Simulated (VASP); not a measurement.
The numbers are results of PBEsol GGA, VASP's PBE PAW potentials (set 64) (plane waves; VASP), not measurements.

The input files of a VASP run:

File KPOINTS:
```
k-points along high-symmetry lines
12
Line-mode
Reciprocal
  0.000000   0.000000   0.000000 ! GAMMA
  0.000000   0.500000   0.000000 ! X

  0.000000   0.500000   0.000000 ! X
  0.500000   0.500000   0.000000 ! M

  0.500000   0.500000   0.000000 ! M
  0.000000   0.000000   0.000000 ! GAMMA

  0.000000   0.000000   0.000000 ! GAMMA
  0.500000   0.500000   0.500000 ! R

  0.500000   0.500000   0.500000 ! R
  0.000000   0.500000   0.000000 ! X

  0.500000   0.500000   0.500000 ! R
  0.500000   0.500000   0.000000 ! M

  0.500000   0.500000   0.000000 ! M
  0.500000   0.000000   0.000000 ! X_1
```

### INCAR
```
SYSTEM = PtSb2
PREC = Accurate; ENCUT = 400; LREAL = F
LASPH = T; ICHARG = 11
EDIFF = 1E-7; NELM = 100; ALGO = Normal
LMAXMIX = 6
ISMEAR = 0; SIGMA = 0.05
GGA = PS
LWAVE = F; LCHARG = F; LORBIT = 11
```

File POSCAR:
```
PtSb2
12.9170940
  0.4999999839   0.0000000000   0.0000000000
  0.0000000000   0.4999999839   0.0000000000
  0.0000000000   0.0000000000   0.4999999839
Sb Pt
8 4
Direct
  0.6257937319   0.8742062681   0.1257937319
  0.1257937319   0.6257937319   0.8742062681
  0.6257937319   0.6257937319   0.6257937319
  0.3742062681   0.3742062681   0.3742062681
  0.8742062681   0.1257937319   0.6257937319
  0.8742062681   0.3742062681   0.1257937319
  0.1257937319   0.8742062681   0.3742062681
  0.3742062681   0.1257937319   0.8742062681
  0.0000000000   0.5000000000   0.5000000000
  0.5000000000   0.0000000000   0.5000000000
  0.0000000000   0.0000000000   0.0000000000
  0.5000000000   0.5000000000   0.0000000000
```

POTCAR, in this order: Sb Pt (PBE.64 set). Program: vasp_std. Read from the step before: CHGCAR.

Output

### OSZICAR
```
       N       E                     dE             d eps       ncg     rms          rms(c)
DAV:   1     0.441538861768E+03    0.44154E+03   -0.26810E+04  8064   0.115E+03
DAV:   2    -0.396376103889E+02   -0.48118E+03   -0.46174E+03  9408   0.237E+02
DAV:   3    -0.691335855131E+02   -0.29496E+02   -0.28499E+02  9768   0.625E+01
DAV:   4    -0.698489301580E+02   -0.71534E+00   -0.70943E+00  9368   0.992E+00
DAV:   5    -0.698709452201E+02   -0.22015E-01   -0.21972E-01  9752   0.174E+00
DAV:   6    -0.698716960369E+02   -0.75082E-03   -0.75070E-03  9816   0.299E-01
DAV:   7    -0.698717182184E+02   -0.22182E-04   -0.22178E-04  9936   0.509E-02
DAV:   8    -0.698717189689E+02   -0.75046E-06   -0.75213E-06  9272   0.855E-03
DAV:   9    -0.698717190043E+02   -0.35387E-07   -0.34317E-07  6992   0.171E-03
   1 F= -.69871719E+02 E0= -.69868278E+02  d E =-.688245E-02
```

OUTCAR:
```
 val. band max:        8.9772151014   @ k =   0.0000   0.1364   0.0000

 cond. band min:       9.0210734673   @ k =   0.5000   0.5000   0.5000



 k-point     1 :       0.0000    0.0000    0.0000
  band No.  band energies     occupation
      1      -3.6675      2.00000
      2      -1.3743      2.00000
      3      -1.3743      2.00000
      4      -1.3743      2.00000
      5       0.0653      2.00000
      6       0.0653      2.00000
      7       0.0653      2.00000
      8       1.7268      2.00000
      9       3.0638      2.00000
     10       3.0638      2.00000
     11       3.0638      2.00000
     12       3.7417      2.00000
     13       3.7417      2.00000
     14       3.7417      2.00000
     15       4.2491      2.00000
     16       4.2491      2.00000
     17       4.5390      2.00000
     18       4.5390      2.00000
     19       4.5390      2.00000
     20       5.1377      2.00000
     21       5.1377      2.00000
     22       5.1377      2.00000
     23       5.4214      2.00000
     24       5.4214      2.00000
     25       5.4214      2.00000
     26       5.5602      2.00000
     27       5.5602      2.00000
     28       5.6777      2.00000
     29       5.6777      2.00000
     30       5.6777      2.00000
     31       5.7081      2.00000
     32       5.7688      2.00000
     33       5.7688      2.00000
     34       6.7508      2.00000
     35       6.7508      2.00000
     36       6.7508      2.00000
     37       7.3696      2.00000
     38       8.5618      2.00000
     39       8.5618      2.00000
     40       8.5618      2.00000
     41       9.0491      0.24052
     42       9.0491      0.24052
     43       9.0491      0.24051
     44       9.9057      0.00000
     45      12.3149      0.00000
     46      12.3149      0.00000
     47      12.3149      0.00000
     48      13.4279      0.00000

 k-point     2 :       0.0000    0.0455    0.0000
  band No.  band energies     occupation
      1      -3.6600      2.00000
...
```

The density is held fixed in this step, so its total energy and stress have no physical meaning. Unless said otherwise, spin-orbit coupling is left out, though it shifts the bands of the heavy elements here.

The compound is PtSb2 in the pyrite structure. It was relaxed first. At this level it comes out as a metal, with no gap along the path: the "val. band max" and "cond. band min" lines only give the computed levels next below and above the Fermi level, not the edges of a gap.
